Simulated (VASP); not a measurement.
All values below come from PBE GGA, VASP's PBE PAW potentials (set 64) (plane waves; VASP).

A VASP calculation is set up with these files.

KPOINTS:
```
kpoints
0
G
 7 7 7
0 0 0
```

INCAR:
```
! general
SYSTEM  = TlBr
PREC    = Accurate
ENCUT   = 520
LREAL   = F
LASPH   = T

! electronic loop
EDIFF   = 1E-7
NELM    = 100
ALGO    = Normal
LMAXMIX = 4

! smearing
ISMEAR  = 0
SIGMA   = 0.05

! functional
GGA     = PE

! ions
ISIF    = 2

! output
LWAVE   = F
LCHARG  = F
```

POSCAR:
```
TlBr
1
    3.9650386342     0.0000000000     0.0000000000
    0.0000000000     3.9650386342     0.0000000000
    0.0000000000     0.0000000000     3.9650386342
Tl Br
1 1
Direct
  0.0000000000   0.0000000000   0.0000000000
  0.5000000000   0.5000000000   0.5000000000
```

POTCAR, in this order: Tl_d Br (PBE.64 set). Program: vasp_std.

### Question
Estimate the energy per atom (σ→0), pressure.

### Answer

```yaml
energy per atom (σ→0): -2.763 eV/atom
pressure: 1.49 GPa
```

**OSZICAR**
```
...
DAV:   7    -0.552584579735E+01    0.23737E-01   -0.14273E-01   590   0.187E+00    0.886E-01
DAV:   8    -0.552672797740E+01   -0.88218E-03   -0.17372E-02   596   0.983E-01    0.138E-01
DAV:   9    -0.552648388824E+01    0.24409E-03   -0.14032E-03   650   0.235E-01    0.705E-02
DAV:  10    -0.552661215524E+01   -0.12827E-03   -0.35877E-04   578   0.110E-01    0.209E-02
DAV:  11    -0.552660742542E+01    0.47298E-05   -0.55033E-05   590   0.552E-02    0.624E-03
DAV:  12    -0.552660808335E+01   -0.65792E-06   -0.42850E-06   608   0.136E-02    0.172E-03
DAV:  13    -0.552660812756E+01   -0.44218E-07   -0.25184E-07   662   0.362E-03
   1 F= -.55266081E+01 E0= -.55266081E+01  d E =-.416285E-16
```

The compound is TlBr in the CsCl type structure. This cell is one point of a volume scan, at 0.94 of the reference volume.
